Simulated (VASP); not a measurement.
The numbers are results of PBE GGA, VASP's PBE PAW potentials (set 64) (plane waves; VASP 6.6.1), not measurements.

A VASP calculation is set up with these files.

### INCAR
```
ISMEAR = 0   # Gaussian
SYSTEM = Tl
LMAXMIX = 4   # l cut-off of mixed one-centre charges
SIGMA = 0.1   # width (eV)
LASPH = .TRUE.
ISIF = 2
LREAL = .FALSE.   # projection in real space or not
NSW = 1
ALGO = Normal   # blocked Davidson
EDIFF = 1E-8
GGA = PE
IBRION = 8   # DFPT with symmetry
ENCUT = 300
LCHARG = .FALSE.
LWAVE = .FALSE.
PREC = Accurate
LEPSILON = .FALSE.
NELM = 100
```

### POSCAR
```
Tl
1
    3.4529940000     0.0000000000     0.0000000000
   -1.7264970000     2.9903800000     0.0000000000
    0.0000000000     0.0000000000    11.1100300000
Tl
4
Direct
  0.0000000000   0.0000000000   0.0000000000
  0.0000000000   0.0000000000   0.5000000000
  0.3333330000   0.6666670000   0.2500000000
  0.6666670000   0.3333330000   0.7500000000
```

### KPOINTS
```
Automatic mesh
0
Gamma
7 7 2
0 0 0
```

POTCAR, in this order: Tl_d (PBE.64 set). Program: vasp_std.

What VASP printed:

File OSZICAR:
```
       N       E                     dE             d eps       ncg     rms          rms(c)
DAV:   1     0.211748440242E+03    0.21175E+03   -0.21124E+04  1048   0.102E+03
DAV:   2    -0.400918189971E+01   -0.21576E+03   -0.21255E+03  1118   0.260E+02
DAV:   3    -0.879441985050E+01   -0.47852E+01   -0.46921E+01  1125   0.338E+01
DAV:   4    -0.882616486050E+01   -0.31745E-01   -0.31729E-01  1118   0.294E+00
DAV:   5    -0.882658587866E+01   -0.42102E-03   -0.42102E-03  1146   0.333E-01    0.458E+00
DAV:   6    -0.874293089992E+01    0.83655E-01   -0.16449E-01  1020   0.261E+00    0.318E+00
DAV:   7    -0.872876220724E+01    0.14169E-01   -0.11047E-01  1020   0.212E+00    0.652E-01
DAV:   8    -0.872568544134E+01    0.30768E-02   -0.16536E-02  1034   0.802E-01    0.452E-02
DAV:   9    -0.872570307668E+01   -0.17635E-04   -0.88960E-05  1188   0.603E-02    0.193E-02
DAV:  10    -0.872571548333E+01   -0.12407E-04   -0.28708E-05  1048   0.371E-02    0.119E-02
DAV:  11    -0.872571602173E+01   -0.53840E-06   -0.61939E-06  1083   0.165E-02    0.191E-03
DAV:  12    -0.872571581836E+01    0.20336E-06   -0.14460E-07  1146   0.264E-03    0.509E-04
DAV:  13    -0.872571583515E+01   -0.16794E-07   -0.83516E-09   664   0.807E-04    0.139E-04
DAV:  14    -0.872571584215E+01   -0.69931E-08   -0.10049E-09   566   0.311E-04
   1 F= -.87257158E+01 E0= -.87161403E+01  d E =-.191510E-01
 Linear response reoptimize wavefunctions
DAV:   1    -0.872571584302E+01   -0.86857E-09   -0.19866E-10   566   0.112E-04
DAV:   2    -0.872571584305E+01   -0.30923E-10   -0.12715E-11   552   0.284E-05
 Linear response DOF=           4
 Linear response progress:
  Degree of freedom:   1/  4
       N       E                     dE             d eps       ncg     rms          rms(c)
RMM:   1    -0.325254402689E+00   -0.32525E+00   -0.24185E-01  3121   0.340E+00
RMM:   2    -0.326213072926E+00   -0.95867E-03   -0.18164E-03  2997   0.277E-01    0.276E-02
RMM:   3    -0.325910453057E+00    0.30262E-03    0.87152E-06  3274   0.318E-02    0.144E-02
RMM:   4    -0.325593301595E+00    0.31715E-03   -0.20156E-06  3278   0.212E-02    0.375E-03
RMM:   5    -0.325598115319E+00   -0.48137E-05    0.42447E-07  3370   0.358E-03    0.282E-03
RMM:   6    -0.325589681424E+00    0.84339E-05   -0.12811E-06  3210   0.352E-03    0.407E-04
RMM:   7    -0.325586086218E+00    0.35952E-05   -0.12277E-06  3306   0.633E-04    0.206E-04
RMM:   8    -0.325586575385E+00   -0.48917E-06    0.30349E-07  3385   0.245E-04    0.234E-05
RMM:   9    -0.325586239649E+00    0.33574E-06    0.72455E-08  3477   0.525E-05    0.228E-05
RMM:  10    -0.325586155106E+00    0.84543E-07    0.25868E-08  3455   0.338E-05    0.336E-06
RMM:  11    -0.325586141731E+00    0.13375E-07   -0.23670E-08  3609   0.198E-05    0.141E-06
RMM:  12    -0.325586151997E+00   -0.10266E-07   -0.75374E-09  3197   0.159E-05    0.444E-07
RMM:  13    -0.325586154706E+00   -0.27091E-08   -0.97670E-11  2992   0.155E-05    0.179E-07
 Linear response progress:
  Degree of freedom:   2/  4
       N       E                     dE             d eps       ncg     rms          rms(c)
RMM:   1    -0.375220190599E+00   -0.37522E+00   -0.23694E-01  1623   0.347E+00
RMM:   2    -0.374310211218E+00    0.90998E-03   -0.27225E-03  1518   0.304E-01    0.722E-02
RMM:   3    -0.374057599100E+00    0.25261E-03   -0.12847E-04  1614   0.453E-02    0.365E-02
RMM:   4    -0.373868973632E+00    0.18863E-03   -0.66467E-06  1637   0.176E-02    0.186E-02
RMM:   5    -0.373725593195E+00    0.14338E-03   -0.30547E-06  1619   0.110E-02    0.329E-03
RMM:   6    -0.373716717880E+00    0.88753E-05   -0.20086E-06  1632   0.334E-03    0.730E-04
RMM:   7    -0.373713238608E+00    0.34793E-05    0.23455E-07  1668   0.697E-04    0.310E-04
RMM:   8    -0.373707258975E+00    0.59796E-05    0.80569E-08  1645   0.298E-04    0.839E-05
RMM:   9    -0.373706242895E+00    0.10161E-05   -0.53429E-08  1683   0.877E-05    0.226E-05
RMM:  10    -0.373706206537E+00    0.36358E-07    0.29804E-08  1680   0.370E-05    0.694E-06
RMM:  11    -0.373706195513E+00    0.11024E-07    0.94258E-08  1578   0.192E-05    0.148E-06
RMM:  12    -0.373706197808E+00   -0.22944E-08   -0.40847E-08  1456   0.144E-05    0.552E-07
 Linear response progress:
  Degree of freedom:   3/  4
       N       E                     dE             d eps       ncg     rms          rms(c)
RMM:   1    -0.325167986892E+00   -0.32517E+00   -0.24164E-01  4846   0.345E+00
RMM:   2    -0.326117052722E+00   -0.94907E-03   -0.17929E-03  4649   0.280E-01    0.276E-02
RMM:   3    -0.325833949492E+00    0.28310E-03   -0.90879E-05  5198   0.318E-02    0.145E-02
RMM:   4    -0.325514955878E+00    0.31899E-03   -0.61184E-06  5216   0.214E-02    0.374E-03
RMM:   5    -0.325518948615E+00   -0.39927E-05   -0.18648E-06  5328   0.377E-03    0.280E-03
RMM:   6    -0.325513158745E+00    0.57899E-05   -0.10015E-06  5093   0.364E-03    0.420E-04
RMM:   7    -0.325509167782E+00    0.39910E-05   -0.32251E-06  5198   0.712E-04    0.196E-04
RMM:   8    -0.325509785006E+00   -0.61722E-06    0.10391E-06  5385   0.267E-04    0.216E-05
RMM:   9    -0.325509444261E+00    0.34075E-06   -0.10874E-07  7434   0.859E-05    0.224E-05
RMM:  10    -0.325509356656E+00    0.87604E-07   -0.34001E-07  7528   0.644E-05    0.650E-06
RMM:  11    -0.325509344285E+00    0.12372E-07   -0.37708E-07  7649   0.577E-05    0.884E-07
RMM:  12    -0.325509355267E+00   -0.10982E-07   -0.43547E-07  7273   0.544E-05    0.341E-07
RMM:  13    -0.325509356717E+00   -0.14507E-08   -0.46638E-07  6891   0.541E-05    0.347E-07
RMM:  14    -0.325509358992E+00   -0.22749E-08   -0.45351E-07  6625   0.540E-05    0.129E-07
RMM:  15    -0.325509359012E+00   -0.19463E-10   -0.46750E-07  6600   0.540E-05    0.123E-07
RMM:  16    -0.325509360020E+00   -0.10086E-08   -0.46226E-07  6581   0.540E-05    0.860E-08
 Linear response progress:
  Degree of freedom:   4/  4
       N       E                     dE             d eps       ncg     rms          rms(c)
RMM:   1    -0.374797704511E+00   -0.37480E+00   -0.23400E-01  1611   0.352E+00
RMM:   2    -0.374118607139E+00    0.67910E-03   -0.20702E-03  1512   0.304E-01    0.653E-02
RMM:   3    -0.373917328539E+00    0.20128E-03   -0.52842E-05  1619   0.411E-02    0.352E-02
RMM:   4    -0.373701156831E+00    0.21617E-03    0.80582E-06  1642   0.181E-02    0.144E-02
RMM:   5    -0.373597481233E+00    0.10368E-03   -0.40906E-06  1623   0.743E-03    0.290E-03
RMM:   6    -0.373593241757E+00    0.42395E-05   -0.24601E-06  1617   0.302E-03    0.534E-04
RMM:   7    -0.373589973081E+00    0.32687E-05    0.83082E-08  1676   0.557E-04    0.278E-04
RMM:   8    -0.373584576938E+00    0.53961E-05    0.15623E-07  1631   0.265E-04    0.423E-05
RMM:   9    -0.373584082190E+00    0.49475E-06    0.12015E-07  1696   0.542E-05    0.169E-05
RMM:  10    -0.373583995523E+00    0.86667E-07    0.69337E-08  1677   0.297E-05    0.443E-06
RMM:  11    -0.373583987335E+00    0.81877E-08    0.47785E-08  1436   0.147E-05    0.154E-06
 Linear response finished
```

File OUTCAR:
```
------------------------ aborting loop because EDIFF is reached ----------------------------------------

   1 f  =    2.536702 THz    15.938569 2PiTHz   84.615273 cm-1    10.490952 meV
             X         Y         Z           dx          dy          dz
      0.000000  0.000000  0.000000     0.000000   -0.000000   -0.501764
      0.000000  0.000000  5.555015     0.000000   -0.000000   -0.501764
     -0.000002  1.993588  2.777508    -0.000000    0.000000    0.498229
      1.726499  0.996792  8.332522    -0.000000    0.000000    0.498229

   2 f  =    1.617280 THz    10.161672 2PiTHz   53.946664 cm-1     6.688531 meV
             X         Y         Z           dx          dy          dz
      0.000000  0.000000  0.000000     0.000000   -0.000000   -0.000000
      0.000000  0.000000  5.555015     0.000000   -0.000000   -0.000000
     -0.000002  1.993588  2.777508    -0.000000    0.000000    0.707107
      1.726499  0.996792  8.332522    -0.000000    0.000000   -0.707107

   3 f  =    1.119324 THz     7.032923 2PiTHz   37.336645 cm-1     4.629152 meV
             X         Y         Z           dx          dy          dz
      0.000000  0.000000  0.000000    -0.000000   -0.000000   -0.707107
      0.000000  0.000000  5.555015    -0.000000   -0.000000    0.707107
     -0.000002  1.993588  2.777508     0.000000   -0.000000   -0.000000
      1.726499  0.996792  8.332522     0.000000    0.000000   -0.000000

   4 f  =    0.892888 THz     5.610182 2PiTHz   29.783544 cm-1     3.692687 meV
             X         Y         Z           dx          dy          dz
      0.000000  0.000000  0.000000     0.517817   -0.000000    0.000000
      0.000000  0.000000  5.555015     0.517817   -0.000000    0.000000
     -0.000002  1.993588  2.777508    -0.481524    0.000000    0.000000
      1.726499  0.996792  8.332522    -0.481524    0.000000    0.000000

   5 f  =    0.892888 THz     5.610181 2PiTHz   29.783539 cm-1     3.692687 meV
             X         Y         Z           dx          dy          dz
      0.000000  0.000000  0.000000    -0.000000   -0.517817   -0.000000
      0.000000  0.000000  5.555015    -0.000000   -0.517817   -0.000000
     -0.000002  1.993588  2.777508     0.000000    0.481524   -0.000000
      1.726499  0.996792  8.332522     0.000000    0.481524    0.000000

   6 f  =    0.512111 THz     3.217687 2PiTHz   17.082177 cm-1     2.117919 meV
             X         Y         Z           dx          dy          dz
      0.000000  0.000000  0.000000     0.000000   -0.000000    0.000000
      0.000000  0.000000  5.555015     0.000000   -0.000000    0.000000
     -0.000002  1.993588  2.777508     0.707107    0.000000    0.000000
      1.726499  0.996792  8.332522    -0.707107   -0.000000    0.000000

   7 f  =    0.512111 THz     3.217686 2PiTHz   17.082174 cm-1     2.117919 meV
             X         Y         Z           dx          dy          dz
      0.000000  0.000000  0.000000     0.000000   -0.000000    0.000000
      0.000000  0.000000  5.555015    -0.000000   -0.000000    0.000000
     -0.000002  1.993588  2.777508    -0.000000    0.707107    0.000000
      1.726499  0.996792  8.332522     0.000000   -0.707107    0.000000

   8 f  =    0.426148 THz     2.677565 2PiTHz   14.214760 cm-1     1.762405 meV
             X         Y         Z           dx          dy          dz
      0.000000  0.000000  0.000000    -0.707107    0.000000    0.000000
      0.000000  0.000000  5.555015     0.707107   -0.000000   -0.000000
     -0.000002  1.993588  2.777508     0.000000    0.000000    0.000000
      1.726499  0.996792  8.332522     0.000000   -0.000000    0.000000

   9 f  =    0.426148 THz     2.677565 2PiTHz   14.214757 cm-1     1.762404 meV
             X         Y         Z           dx          dy          dz
      0.000000  0.000000  0.000000    -0.000000   -0.707107   -0.000000
      0.000000  0.000000  5.555015     0.000000    0.707107    0.000000
     -0.000002  1.993588  2.777508    -0.000000    0.000000    0.000000
      1.726499  0.996792  8.332522    -0.000000   -0.000000    0.000000

  10 f/i=    0.008967 THz     0.056341 2PiTHz    0.299103 cm-1     0.037084 meV
             X         Y         Z           dx          dy          dz
      0.000000  0.000000  0.000000     0.000000    0.000000   -0.498229
      0.000000  0.000000  5.555015     0.000000    0.000000   -0.498229
     -0.000002  1.993588  2.777508     0.000000    0.000000   -0.501764
      1.726499  0.996792  8.332522     0.000000    0.000000   -0.501764

  11 f/i=    0.032427 THz     0.203746 2PiTHz    1.081654 cm-1     0.134108 meV
             X         Y         Z           dx          dy          dz
      0.000000  0.000000  0.000000     0.000000    0.481524    0.000000
      0.000000  0.000000  5.555015     0.000000    0.481524    0.000000
     -0.000002  1.993588  2.777508     0.000000    0.517817    0.000000
      1.726499  0.996792  8.332522     0.000000    0.517817    0.000000

  12 f/i=    0.032427 THz     0.203746 2PiTHz    1.081655 cm-1     0.134108 meV
             X         Y         Z           dx          dy          dz
      0.000000  0.000000  0.000000     0.481524   -0.000000    0.000000
      0.000000  0.000000  5.555015     0.481524   -0.000000    0.000000
     -0.000002  1.993588  2.777508     0.517817   -0.000000    0.000000
      1.726499  0.996792  8.332522     0.517817   -0.000000    0.000000

 ELASTIC MODULI CONTR FROM IONIC RELAXATION (kBar)
 Direction    XX          YY          ZZ          XY          YZ          ZX
 --------------------------------------------------------------------------------
 XX          -6.6701      6.6701     -0.0000     -0.0000      0.0000      0.0000
 YY           6.6701     -6.6701      0.0000      0.0000     -0.0000      0.0000
 ZZ          -0.0000      0.0000     -0.0000     -0.0000      0.0000      0.0000
 XY          -0.0000      0.0000     -0.0000     -6.6701      0.0000      0.0000
 YZ           0.0000     -0.0000      0.0000      0.0000     -0.0000      0.0000
 ZX           0.0000      0.0000      0.0000      0.0000      0.0000      0.0000
 --------------------------------------------------------------------------------
```
(Selected blocks of OUTCAR.)

At this cut-off the stress carries a Pulay error, which pulls relaxed volumes low.

The structure was generated: Tl was put into an ordered model structure, which need not be its known phase. The cell was not relaxed at this level. Modes 10 to 12 are the acoustic translations, which should be zero at Γ: their small imaginary values are numerical noise, not an instability. VASP also warned of a failed orthogonality check in the linear response (HAMIL_LR). The k-mesh is coarse (spacing up to 0.30 per Å, 2π included), so the numbers may not be converged in it. The run is one of a series of settings (EDIFF = 1E-8, IBRION = 8, LEPSILON = .FALSE., NSW = 1 against the base run), some of them coarse on purpose.
